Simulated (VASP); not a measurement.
Calculation: PBEsol GGA, VASP's PBE PAW potentials (set 64) (plane waves; VASP).

The input files of a VASP run:

**INCAR**
```
# general
SYSTEM   =  K3IO
PREC     =  Accurate
ENCUT    =  520
LREAL    =  F
LASPH    =  T

# electronic loop
EDIFF    =  1E-6
NELM     =  100
ALGO     =  Normal
LMAXMIX  =  4

# smearing
ISMEAR   =  0
SIGMA    =  0.05

# functional
GGA      =  PS

# ions
IBRION   =  2
NSW      =  60
ISIF     =  3
EDIFFG   =  -0.02

# output
LWAVE    =  F
LCHARG   =  F
```

**KPOINTS**
```
Automatic mesh
0
Gamma
4 4 4
0 0 0
```

File POSCAR:
```
K3IO
1.0
  5.2794164172   0.0000000000   0.0000000000
  0.0000000000   5.2794164172   0.0000000000
  0.0000000000   0.0000000000   5.2794164172
K I O
3 1 1
direct
  0.5000000000   0.0000000000   0.0000000000
  0.0000000000   0.5000000000   0.0000000000
  0.0000000000   0.0000000000   0.5000000000
  0.5000000000   0.5000000000   0.5000000000
  0.0000000000   0.0000000000   0.0000000000
```

POTCAR, in this order: K_sv I O (PBE.64 set). Program: vasp_std.

Task: What will the output report for the number of irreducible k-points (NKPTS), number of bands (NBANDS), largest plane-wave count, number of space-group operations, FFT grid (NGX, NGY, NGZ)?

Result: 
| Property | Result |
|---|---|
| number of irreducible k-points (NKPTS) | 10 |
| number of bands (NBANDS) | 24 |
| largest plane-wave count | 3984 |
| number of space-group operations | 48 |
| FFT grid (NGX, NGY, NGZ) | 40 × 40 × 40 |

The structure comes from a computed database's K3IO entry (Pm-3m); how it stands against other phases isn't given here. This run relaxes it. Symmetry was kept, so distortions that lower it aren't found. The start is the result of an earlier pass.
